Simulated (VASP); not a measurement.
Calculation: PBE GGA with D4 dispersion, VASP's PBE PAW potentials (set 64) (plane waves; VASP).

Input for VASP

INCAR:
```
# general
SYSTEM  = ZrSe2
PREC    = Accurate
ENCUT   = 520
LREAL   = .FALSE.
LASPH   = .TRUE.

# electronic loop
EDIFF   = 1E-6
NELM    = 100
ALGO    = Normal
LMAXMIX = 4

# smearing
ISMEAR  = 0
SIGMA   = 0.05

# functional
GGA     = PE
IVDW    = 13

# ions
IBRION  = 2
NSW     = 60
ISIF    = 3
EDIFFG  = -0.02

# output
LWAVE   = .FALSE.
LCHARG  = .FALSE.
```

### POSCAR
```
ZrSe2
1
    1.8875183373    -3.2692778890    -0.0000000000
    1.8875183373     3.2692778890    -0.0000000000
    0.0000000000    -0.0000000000     6.1660452148
Zr Se
1 2
Direct
  0.0000000000   0.0000000000   0.0000000000
  0.3333330000   0.6666670000   0.2563308370
  0.6666670000   0.3333330000   0.7436691630
```

KPOINTS:
```
Automatic mesh
0
Gamma
6 6 4
0 0 0
```

POTCAR, in this order: Zr_sv Se (PBE.64 set). Program: vasp_std.

The run wrote:

OSZICAR:
```
       N       E                     dE             d eps       ncg     rms          rms(c)
DAV:   1     0.178472031560E+03    0.17847E+03   -0.11877E+04   768   0.137E+03
DAV:   2    -0.110193546702E+02   -0.18949E+03   -0.18725E+03   992   0.305E+02
DAV:   3    -0.208961239834E+02   -0.98768E+01   -0.98580E+01  1296   0.661E+01
DAV:   4    -0.211538761258E+02   -0.25775E+00   -0.25766E+00  1080   0.897E+00
DAV:   5    -0.211582569891E+02   -0.43809E-02   -0.43807E-02  1168   0.953E-01    0.136E+01
DAV:   6    -0.196089297052E+02    0.15493E+01   -0.75343E+00   920   0.144E+01    0.557E+00
DAV:   7    -0.195486409428E+02    0.60289E-01   -0.48183E-01   984   0.420E+00    0.258E+00
DAV:   8    -0.195477573144E+02    0.88363E-03   -0.96720E-02  1048   0.195E+00    0.535E-01
DAV:   9    -0.195491633539E+02   -0.14060E-02   -0.98746E-03   992   0.776E-01    0.218E-01
DAV:  10    -0.195494194140E+02   -0.25606E-03   -0.95429E-04  1184   0.253E-01    0.755E-02
DAV:  11    -0.195494031298E+02    0.16284E-04   -0.50859E-05   992   0.490E-02    0.247E-02
DAV:  12    -0.195494153384E+02   -0.12209E-04   -0.34525E-05   896   0.391E-02    0.769E-03
DAV:  13    -0.195494160861E+02   -0.74768E-06   -0.78966E-07   720   0.589E-03
   1 F= -.20483668E+02 E0= -.20483667E+02  d E =-.204837E+02
       N       E                     dE             d eps       ncg     rms          rms(c)
DAV:   1    -0.195488372127E+02    0.57813E-03   -0.13940E-01   784   0.334E+00    0.520E-01
DAV:   2    -0.195459888543E+02    0.28484E-02   -0.86255E-03   880   0.867E-01    0.182E-01
DAV:   3    -0.195451925292E+02    0.79633E-03   -0.31024E-03  1088   0.409E-01    0.883E-02
DAV:   4    -0.195452455272E+02   -0.52998E-04   -0.21101E-04   968   0.101E-01    0.406E-02
DAV:   5    -0.195452734951E+02   -0.27968E-04   -0.10674E-04  1216   0.560E-02    0.217E-02
DAV:   6    -0.195452850178E+02   -0.11523E-04   -0.16528E-05  1320   0.252E-02    0.671E-03
DAV:   7    -0.195452855197E+02   -0.50190E-06   -0.73315E-07   544   0.757E-03
   2 F= -.20484319E+02 E0= -.20484317E+02  d E =-.650985E-03
       N       E                     dE             d eps       ncg     rms          rms(c)
DAV:   1    -0.195443883276E+02    0.89669E-03   -0.75655E-03   792   0.778E-01    0.121E-01
DAV:   2    -0.195442333065E+02    0.15502E-03   -0.46962E-04   872   0.203E-01    0.425E-02
DAV:   3    -0.195441896397E+02    0.43667E-04   -0.16807E-04  1104   0.952E-02    0.205E-02
DAV:   4    -0.195441935130E+02   -0.38734E-05   -0.10987E-05   960   0.237E-02    0.938E-03
DAV:   5    -0.195441959015E+02   -0.23884E-05   -0.56595E-06  1056   0.131E-02    0.499E-03
DAV:   6    -0.195441970994E+02   -0.11979E-05   -0.70052E-07   512   0.600E-03    0.111E-03
DAV:   7    -0.195441972202E+02   -0.12078E-06   -0.24806E-07   472   0.365E-03
   3 F= -.20484345E+02 E0= -.20484341E+02  d E =-.676270E-03
       N       E                     dE             d eps       ncg     rms          rms(c)
DAV:   1    -0.195443685969E+02   -0.17150E-03   -0.35820E-02   768   0.128E+00    0.956E-02
DAV:   2    -0.195443921748E+02   -0.23578E-04   -0.16440E-03   944   0.225E-01    0.453E-02
DAV:   3    -0.195443716874E+02    0.20487E-04   -0.73299E-05  1024   0.583E-02    0.315E-02
DAV:   4    -0.195443637217E+02    0.79657E-05   -0.16763E-05  1016   0.309E-02    0.123E-02
DAV:   5    -0.195443635272E+02    0.19449E-06   -0.13380E-06   552   0.900E-03
   4 F= -.20484726E+02 E0= -.20484720E+02  d E =-.381708E-03
       N       E                     dE             d eps       ncg     rms          rms(c)
DAV:   1    -0.195443226586E+02    0.41063E-04   -0.26139E-03   776   0.347E-01    0.259E-02
DAV:   2    -0.195443239797E+02   -0.13211E-05   -0.11895E-04   944   0.609E-02    0.122E-02
DAV:   3    -0.195443222903E+02    0.16894E-05   -0.53279E-06   968   0.158E-02    0.843E-03
DAV:   4    -0.195443215107E+02    0.77965E-06   -0.11674E-06   432   0.862E-03
   5 F= -.20484744E+02 E0= -.20484736E+02  d E =-.399307E-03
       N       E                     dE             d eps       ncg     rms          rms(c)
DAV:   1    -0.195436838919E+02    0.63840E-03   -0.21076E-02   768   0.110E+00    0.112E-01
DAV:   2    -0.195434235651E+02    0.26033E-03   -0.16083E-03   824   0.302E-01    0.507E-02
DAV:   3    -0.195433721887E+02    0.51376E-04   -0.12473E-04  1168   0.742E-02    0.234E-02
DAV:   4    -0.195433667592E+02    0.54295E-05   -0.34610E-05  1184   0.343E-02    0.135E-02
DAV:   5    -0.195433696452E+02   -0.28860E-05   -0.87731E-06  1232   0.166E-02    0.706E-03
DAV:   6    -0.195433702845E+02   -0.63930E-06   -0.16826E-06   536   0.888E-03
   6 F= -.20484914E+02 E0= -.20484905E+02  d E =-.170280E-03
       N       E                     dE             d eps       ncg     rms          rms(c)
DAV:   1    -0.195431950916E+02    0.17455E-03   -0.18988E-01   768   0.330E+00    0.339E-01
DAV:   2    -0.195408487432E+02    0.23463E-02   -0.14404E-02   824   0.906E-01    0.153E-01
DAV:   3    -0.195403913805E+02    0.45736E-03   -0.11522E-03  1168   0.225E-01    0.696E-02
DAV:   4    -0.195403414625E+02    0.49918E-04   -0.30154E-04  1168   0.101E-01    0.404E-02
DAV:   5    -0.195403598896E+02   -0.18427E-04   -0.81617E-05  1256   0.508E-02    0.213E-02
DAV:   6    -0.195403621170E+02   -0.22274E-05   -0.16463E-05   936   0.269E-02    0.382E-03
DAV:   7    -0.195403627529E+02   -0.63585E-06   -0.17778E-06   448   0.900E-03
   7 F= -.20485269E+02 E0= -.20485252E+02  d E =-.524877E-03
```

OUTCAR:
```
------------------------ aborting loop because EDIFF is reached ----------------------------------------
  Edisp (eV):   -0.94491
  FORCE on cell =-STRESS in cart. coord.  units (eV):
  Direction    XX          YY          ZZ          XY          YZ          ZX
  --------------------------------------------------------------------------------------
  Total       0.01630     0.01630    -0.04830     0.00000    -0.00000    -0.00000
  in kB       0.34706     0.34706    -1.02850     0.00000    -0.00000    -0.00000
  external pressure =       -0.11 kB  Pullay stress =        0.00 kB
  volume of cell :       75.24
      direct lattice vectors                 reciprocal lattice vectors
     1.880424714 -3.256991371  0.000000000     0.265897377 -0.153515912  0.000000000
     1.880424714  3.256991371 -0.000000000     0.265897377  0.153515912 -0.000000000
     0.000000000  0.000000000  6.142707769    -0.000000000  0.000000000  0.162794656
  FREE ENERGIE OF THE ION-ELECTRON SYSTEM (eV)
  ---------------------------------------------------
  free  energy   TOTEN  =       -20.4852688238 eV

  energy  without entropy=      -20.4852356075  energy(sigma->0) =      -20.48525222

 reached required accuracy - stopping structural energy minimisation
```
(Selected blocks of OUTCAR.)

CONTCAR:
```
ZrSe2
   1.00000000000000
     1.8804247142215942   -3.2569913708333669    0.0000000000000000
     1.8804247142215942    3.2569913708333669   -0.0000000000000000
     0.0000000000000000    0.0000000000000000    6.1427077694366083
  Zr              Se
     1     2
Direct
     0.0000000000000000    0.0000000000000000    0.0000000000000000
     0.3333330000000032    0.6666669999999968    0.2588879034690146
     0.6666669999999968    0.3333330000000032    0.7411120965309854
```

The compound is ZrSe2 in the 1T layered structure. This run relaxes it. Symmetry was kept, so distortions that lower it aren't found. The start is the result of an earlier pass.
